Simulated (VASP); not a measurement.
Calculation: SCAN meta-GGA, VASP's PBE PAW potentials (set 64) (plane waves; VASP).

The input files of a VASP run:

### KPOINTS
```
Automatic mesh
0
G
 9 9 9
0 0 0
```

File POSCAR:
```
TaC
1
    0.0000000000     2.2270000000     2.2270000000
    2.2270000000     0.0000000000     2.2270000000
    2.2270000000     2.2270000000     0.0000000000
Ta C
1 1
Direct
  0.0000000000   0.0000000000   0.0000000000
  0.5000000000   0.5000000000   0.5000000000
```

### INCAR
```
# general
SYSTEM  = TaC
PREC    = Accurate
ENCUT   = 520   # plane-wave cut-off (eV)
LREAL   = F
LASPH   = T

# electronic loop
EDIFF   = 1E-6   # SCF stop (eV)
NELM    = 100   # most electronic steps
ALGO    = Normal   # blocked Davidson
LMAXMIX = 6   # l cut-off of mixed one-centre charges
LMIXTAU = T

# smearing
ISMEAR  = 0
SIGMA   = 0.05   # width (eV)

# functional
METAGGA = SCAN

# ions
IBRION  = 2   # conjugate gradients
NSW     = 60   # most ionic steps
ISIF    = 3
EDIFFG  = -0.01   # ionic stop

# output
LWAVE   = F
LCHARG  = F
```

POTCAR, in this order: Ta_pv C (PBE.64 set). Program: vasp_std.

The resulting files:

File OSZICAR:
```
       N       E                     dE             d eps       ncg     rms          rms(c)
DAV:   1     0.226657957218E+02    0.22666E+02   -0.85993E+03   770   0.137E+03
DAV:   2    -0.820307268770E+02   -0.10470E+03   -0.10125E+03   907   0.331E+02
DAV:   3    -0.851366504188E+02   -0.31059E+01   -0.30479E+01   997   0.520E+01
DAV:   4    -0.851792960732E+02   -0.42646E-01   -0.42519E-01   935   0.559E+00
DAV:   5    -0.851799381201E+02   -0.64205E-03   -0.64152E-03   932   0.535E-01    0.265E+01
DAV:   6    -0.777539585395E+02    0.74260E+01   -0.13997E+01   841   0.392E+01    0.996E+00
DAV:   7    -0.778539947517E+02   -0.10004E+00   -0.54317E-01   830   0.821E+00    0.549E+00
DAV:   8    -0.770141370634E+02    0.83986E+00   -0.39900E-01   874   0.777E+00    0.833E-01
DAV:   9    -0.778453188455E+02   -0.83118E+00   -0.52493E-01   844   0.780E+00    0.755E-01
DAV:  10    -0.778607394426E+02   -0.15421E-01   -0.49749E-02   830   0.288E+00    0.399E-01
DAV:  11    -0.778207933378E+02    0.39946E-01   -0.44400E-02   866   0.223E+00    0.252E-01
DAV:  12    -0.778571992259E+02   -0.36406E-01   -0.10134E-02   770   0.173E+00    0.159E-01
DAV:  13    -0.778575334612E+02   -0.33424E-03   -0.10767E-03   810   0.552E-01    0.118E-01
DAV:  14    -0.778581639138E+02   -0.63045E-03   -0.12574E-03   844   0.389E-01    0.543E-02
DAV:  15    -0.778582561694E+02   -0.92256E-04   -0.66382E-05   842   0.106E-01    0.438E-02
DAV:  16    -0.778582267560E+02    0.29413E-04   -0.28064E-04   871   0.147E-01    0.579E-03
DAV:  17    -0.778582335450E+02   -0.67890E-05   -0.30668E-05   770   0.834E-02    0.323E-03
DAV:  18    -0.778582384853E+02   -0.49404E-05   -0.42482E-07   463   0.105E-02    0.268E-03
DAV:  19    -0.778582392800E+02   -0.79472E-06   -0.11020E-06   463   0.108E-02
   1 F= -.77858239E+02 E0= -.77857508E+02  d E =-.778582E+02
       N       E                     dE             d eps       ncg     rms          rms(c)
DAV:   1    -0.778693187497E+02   -0.11080E-01   -0.48258E-01   773   0.102E+01    0.138E+00
DAV:   2    -0.778580542647E+02    0.11264E-01   -0.19331E-02   782   0.204E+00    0.524E-01
DAV:   3    -0.778558208114E+02    0.22335E-02   -0.86324E-03   828   0.140E+00    0.983E-02
DAV:   4    -0.778543551382E+02    0.14657E-02   -0.81347E-03   781   0.124E+00    0.833E-02
DAV:   5    -0.778558330273E+02   -0.14779E-02   -0.21208E-03   778   0.654E-01    0.373E-02
DAV:   6    -0.778558304200E+02    0.26073E-05   -0.60615E-04   832   0.273E-01    0.287E-02
DAV:   7    -0.778559107502E+02   -0.80330E-04   -0.27085E-04   779   0.196E-01    0.759E-03
DAV:   8    -0.778559035202E+02    0.72300E-05   -0.86743E-06   857   0.376E-02    0.280E-03
DAV:   9    -0.778559077039E+02   -0.41838E-05   -0.29328E-06   773   0.271E-02    0.216E-03
DAV:  10    -0.778559057472E+02    0.19567E-05   -0.91976E-07   427   0.145E-02    0.921E-04
DAV:  11    -0.778559053607E+02    0.38654E-06   -0.35732E-07   385   0.871E-03
   2 F= -.77855905E+02 E0= -.77855163E+02  d E =0.233392E-02
       N       E                     dE             d eps       ncg     rms          rms(c)
DAV:   1    -0.778653684165E+02   -0.94627E-02   -0.24745E-01   773   0.736E+00    0.981E-01
DAV:   2    -0.778597808985E+02    0.55875E-02   -0.10133E-02   782   0.147E+00    0.370E-01
DAV:   3    -0.778586369105E+02    0.11440E-02   -0.42066E-03   823   0.981E-01    0.615E-02
DAV:   4    -0.778584514659E+02    0.18544E-03   -0.30283E-03   770   0.803E-01    0.405E-02
DAV:   5    -0.778586801430E+02   -0.22868E-03   -0.79631E-04   770   0.430E-01    0.277E-02
DAV:   6    -0.778587077759E+02   -0.27633E-04   -0.25641E-04   815   0.185E-01    0.215E-02
DAV:   7    -0.778586906825E+02    0.17093E-04   -0.14641E-04   776   0.139E-01    0.436E-03
DAV:   8    -0.778586949580E+02   -0.42755E-05   -0.36417E-06   893   0.230E-02    0.170E-03
DAV:   9    -0.778586927063E+02    0.22517E-05   -0.10795E-06   477   0.167E-02    0.117E-03
DAV:  10    -0.778586932993E+02   -0.59297E-06   -0.26307E-07   388   0.799E-03
   3 F= -.77858693E+02 E0= -.77857959E+02  d E =-.454019E-03
```

File OUTCAR:
```
------------------------ aborting loop because EDIFF is reached ----------------------------------------
  FORCE on cell =-STRESS in cart. coord.  units (eV):
  Direction    XX          YY          ZZ          XY          YZ          ZX
  --------------------------------------------------------------------------------------
  Total       -0.0027845     -0.0027845     -0.0027845      0.0000000     -0.0000000      0.0000000
  in kB       -0.2028345     -0.2028345     -0.2028345      0.0000000     -0.0000000      0.0000000
  external PRESSURE =      -0.2028345 kB  Pullay stress =       0.0000000 kB
  volume of cell :       21.99
      direct lattice vectors                 reciprocal lattice vectors
     0.000000000  2.223786589  2.223786589    -0.224841719  0.224841719  0.224841719
     2.223786589  0.000000000  2.223786589     0.224841719 -0.224841719  0.224841719
     2.223786589  2.223786589 -0.000000000     0.224841719  0.224841719 -0.224841719
 POSITION                                       TOTAL-FORCE (eV/Angst)
 -----------------------------------------------------------------------------------
      0.00000      0.00000      0.00000         0.000000      0.000000     -0.000000
      2.22379      2.22379      2.22379         0.000000      0.000000      0.000000
 -----------------------------------------------------------------------------------
    total drift:                                0.000000     -0.000000     -0.000000
  FREE ENERGIE OF THE ION-ELECTRON SYSTEM (eV)
  ---------------------------------------------------
  free  energy   TOTEN  =       -77.8586932993 eV

  energy  without entropy=      -77.8572256458  energy(sigma->0) =      -77.85795947

 reached required accuracy - stopping structural energy minimisation
```
(Selected blocks of OUTCAR.)

### CONTCAR
```
TaC
   1.00000000000000
     0.0000000000000000    2.2237865892352167    2.2237865892352167
     2.2237865892352167    0.0000000000000000    2.2237865892352167
     2.2237865892352167    2.2237865892352167   -0.0000000000000000
  Ta              C
     1     1
Direct
     0.0000000000000000    0.0000000000000000    0.0000000000000000
     0.5000000000000000    0.5000000000000000    0.5000000000000000
```

The structure comes from a measured TaC entry (Fm-3m) of the Crystallography Open Database, whose conditions weren't checked. This run relaxes it. Symmetry was kept, so distortions that lower it aren't found. The electron count is odd and the run is not spin-polarised, which forces a metal.
